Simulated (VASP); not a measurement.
All values below come from PBEsol GGA with spin-orbit coupling, VASP's PBE PAW potentials (set 64) (plane waves; VASP 6.6.1).

VASP ran on this input.

INCAR:
```
! general
SYSTEM     = Yb
PREC       = Accurate
ENCUT      = 400   ! plane-wave cut-off (eV)
LREAL      = .FALSE.   ! projection in real space or not
LASPH      = .TRUE.   ! aspherical one-centre terms

! electronic loop
EDIFF      = 1E-6   ! SCF stop (eV)
NELM       = 100
ALGO       = Normal   ! blocked Davidson
LMAXMIX    = 6

! smearing
ISMEAR     = 0
SIGMA      = 0.05

! functional
GGA        = PS   ! PBEsol
GGA_COMPAT = .FALSE.

! spin
MAGMOM     = 3*0
LSORBIT    = .TRUE.

! output
LWAVE      = .FALSE.
LCHARG     = .FALSE.
```

**POSCAR**
```
Yb
1
    0.0000000000     2.6404427458     2.6404427458
    2.6404427458     0.0000000000     2.6404427458
    2.6404427458     2.6404427458     0.0000000000
Yb
1
Direct
  0.0000000000   0.0000000000   0.0000000000
```

### KPOINTS_OPT
```
k-points along high-symmetry lines
8
Line-mode
Reciprocal
  0.000000   0.000000   0.000000 ! GAMMA
  0.500000   0.000000   0.500000 ! X

  0.500000   0.000000   0.500000 ! X
  0.625000   0.250000   0.625000 ! U

  0.375000   0.375000   0.750000 ! K
  0.000000   0.000000   0.000000 ! GAMMA

  0.000000   0.000000   0.000000 ! GAMMA
  0.500000   0.500000   0.500000 ! L

  0.500000   0.500000   0.500000 ! L
  0.500000   0.250000   0.750000 ! W

  0.500000   0.250000   0.750000 ! W
  0.500000   0.000000   0.500000 ! X
```

**KPOINTS**
```
Automatic
0
Gamma
8 8 8
0 0 0
```

POTCAR, in this order: Yb_2 (PBE.64 set). Program: vasp_ncl.

Output

File OSZICAR:
```
       N       E                     dE             d eps       ncg     rms          rms(c)
DAV:   1     0.189283165204E+02    0.18928E+02   -0.31320E+03   984   0.739E+02
DAV:   2    -0.157183487103E+01   -0.20500E+02   -0.19571E+02  1112   0.178E+02
DAV:   3    -0.205967376597E+01   -0.48784E+00   -0.48637E+00  1224   0.188E+01
DAV:   4    -0.206368071177E+01   -0.40069E-02   -0.40066E-02  1064   0.204E+00
DAV:   5    -0.206373288925E+01   -0.52177E-04   -0.52177E-04  1168   0.207E-01    0.922E+00
DAV:   6    -0.207041131736E+01   -0.66784E-02   -0.10433E-03  1112   0.323E-01    0.553E+00
DAV:   7    -0.207414246091E+01   -0.37311E-02   -0.90869E-04  1064   0.302E-01    0.292E+00
DAV:   8    -0.207486814616E+01   -0.72569E-03   -0.33466E-04  1096   0.182E-01    0.321E-02
DAV:   9    -0.207484815759E+01    0.19989E-04   -0.42372E-05  1032   0.603E-02    0.122E-02
DAV:  10    -0.207484828943E+01   -0.13184E-06   -0.37085E-06  1224   0.184E-02
   1 F= -.20748483E+01 E0= -.20748198E+01  d E =-.568986E-04  mag=    -0.0000     0.0000     0.0000
       N       E                     dE             ncg
       N       E                     dE             ncg
```

File OUTCAR:
```
------------------------ aborting loop because EDIFF is reached ----------------------------------------
  FORCE on cell =-STRESS in cart. coord.  units (eV):
  Direction    XX          YY          ZZ          XY          YZ          ZX
  --------------------------------------------------------------------------------------
  Total       -0.0472476     -0.0472476     -0.0472476      0.0000000      0.0000000     -0.0000000
  in kB       -2.0560348     -2.0560348     -2.0560348      0.0000000      0.0000000     -0.0000000
  external PRESSURE =      -2.0560348 kB  Pullay stress =       0.0000000 kB
  volume of cell :       36.82
      direct lattice vectors                 reciprocal lattice vectors
     0.000000000  2.640442746  2.640442746    -0.189362182  0.189362182  0.189362182
     2.640442746  0.000000000  2.640442746     0.189362182 -0.189362182  0.189362182
     2.640442746  2.640442746  0.000000000     0.189362182  0.189362182 -0.189362182
 POSITION                                       TOTAL-FORCE (eV/Angst)
 -----------------------------------------------------------------------------------
      0.00000      0.00000      0.00000        -0.000000     -0.000000     -0.000000
 -----------------------------------------------------------------------------------
    total drift:                                0.000000      0.000000     -0.000000
  FREE ENERGIE OF THE ION-ELECTRON SYSTEM (eV)
  ---------------------------------------------------
  free  energy   TOTEN  =        -2.0748482894 eV

  energy  without entropy=       -2.0747913908  energy(sigma->0) =       -2.07481984

 Ion:    1  E_soc:     -0.6217541
```
(Selected blocks of OUTCAR.)

The 4f electrons are frozen in the core of the lanthanide potential, so the 4f levels are missing from the bands. In divalent Yb the 4f shell is full and carries no moment.

The compound is Yb in the fcc structure. It was relaxed first, which changed the volume by -11 %.
